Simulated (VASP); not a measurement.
OSZICAR of a VASP run on Al:

### OSZICAR
```
       N       E                     dE             d eps       ncg     rms          rms(c)
DAV:   1     0.434656637470E+02    0.43466E+02   -0.52949E+03   416   0.832E+02
DAV:   2    -0.193564599976E+02   -0.62822E+02   -0.58560E+02   568   0.137E+02
DAV:   3    -0.223661187298E+02   -0.30097E+01   -0.29018E+01   585   0.295E+01
DAV:   4    -0.224767840954E+02   -0.11067E+00   -0.11053E+00   630   0.667E+00
DAV:   5    -0.224811901011E+02   -0.44060E-02   -0.44054E-02   702   0.124E+00    0.348E+00
DAV:   6    -0.223837956438E+02    0.97394E-01   -0.73562E+00   457   0.124E+01    0.262E+00
DAV:   7    -0.218526490166E+02    0.53115E+00   -0.39941E+00   486   0.111E+01    0.159E+00
DAV:   8    -0.217588031219E+02    0.93846E-01   -0.59281E-01   521   0.384E+00    0.447E-01
DAV:   9    -0.217507143467E+02    0.80888E-02   -0.42753E-02   548   0.134E+00    0.290E-01
DAV:  10    -0.217486791851E+02    0.20352E-02   -0.62587E-03   514   0.460E-01    0.198E-01
DAV:  11    -0.217461180960E+02    0.25611E-02   -0.19849E-03   506   0.261E-01    0.682E-02
DAV:  12    -0.217456444996E+02    0.47360E-03   -0.83055E-04   526   0.155E-01    0.456E-02
DAV:  13    -0.217461466033E+02   -0.50210E-03   -0.17449E-03   486   0.192E-01    0.401E-02
DAV:  14    -0.217462133245E+02   -0.66721E-04   -0.60935E-04   486   0.134E-01    0.144E-02
DAV:  15    -0.217465122257E+02   -0.29890E-03   -0.17757E-04   491   0.818E-02    0.127E-02
DAV:  16    -0.217466138070E+02   -0.10158E-03   -0.34364E-05   397   0.395E-02    0.750E-03
DAV:  17    -0.217466191491E+02   -0.53420E-05   -0.18978E-05   413   0.234E-02
   1 F= -.21746619E+02 E0= -.21744620E+02  d E =-.217466E+02
       N       E                     dE             d eps       ncg     rms          rms(c)
DAV:   1    -0.217471928335E+02   -0.57903E-03   -0.68392E-03   461   0.497E-01    0.250E-02
DAV:   2    -0.217471772847E+02    0.15549E-04   -0.35857E-04   474   0.138E-01    0.931E-03
DAV:   3    -0.217471845452E+02   -0.72604E-05   -0.56848E-05   490   0.481E-02    0.843E-03
DAV:   4    -0.217471855614E+02   -0.10162E-05   -0.25073E-05   380   0.321E-02
   2 F= -.21747186E+02 E0= -.21745115E+02  d E =-.566412E-03
       N       E                     dE             d eps       ncg     rms          rms(c)
DAV:   1    -0.217473676059E+02   -0.18306E-03   -0.18127E-03   446   0.258E-01    0.124E-02
DAV:   2    -0.217473632582E+02    0.43477E-05   -0.10463E-04   479   0.723E-02    0.655E-03
DAV:   3    -0.217473663860E+02   -0.31278E-05   -0.73944E-06   268   0.200E-02    0.453E-03
DAV:   4    -0.217473731151E+02   -0.67291E-05   -0.32302E-06   263   0.133E-02
   3 F= -.21747373E+02 E0= -.21745261E+02  d E =-.753966E-03
```

Q: Which electronic solver shows in the log?

A: It is blocked Davidson (ALGO = Normal, or the opening steps of other solvers). The INCAR had ALGO = Normal.

Q: Can the final energy be trusted as converged?

A: Self-consistency was reached. It stopped with EDIFF = 1E-5, NELM = 100, NSW = 50 and EDIFFG = -0.03 after 3 ionic steps (PBE GGA, plane waves, VASP's PBE PAW potentials (set 64)).

The cell is a thin slab with vacuum, built from Al (fcc): (111) face.
